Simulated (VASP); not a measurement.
A cell of MgO (rock salt) near equilibrium:

```
CELL_PARAMETERS angstrom
      0.00000     2.12345     2.12345
      2.12345     0.00000     2.12345
      2.12345     2.12345     0.00000
ATOMIC_POSITIONS crystal
  Mg 0.00000 0.00000 0.00000
  O  0.50000 0.50000 0.50000
```

Calculation: PBE GGA, VASP's PBE PAW potentials (set 64) (plane waves; VASP).

```
run               ΔE (meV/atom)    σxx    σyy    σzz  largest shear component, with its sign (GPa)  gap (eV)
----------------  -------------  -----  -----  -----  --------------------------------------------  --------
as it is                    0.0  -0.24  -0.24  -0.24                                          0.00      4.49
after one change           22.5   5.57  13.10  13.10                                          0.00      5.04
```
Stress is in GPa, positive when the cell is compressed; gaps are those on the k-mesh, and 0.00 means metallic.

Question: What was changed between the two runs?
A. shear strain γ_yz = -1.0 %
B. biaxial strain of -3.0 % in the yz plane
C. shear strain γ_yz = -0.5 %
D. isotropic strain of -1.5 %

Answer: B, biaxial strain of -3.0 % in the yz plane

The compound is MgO in the rock salt structure.
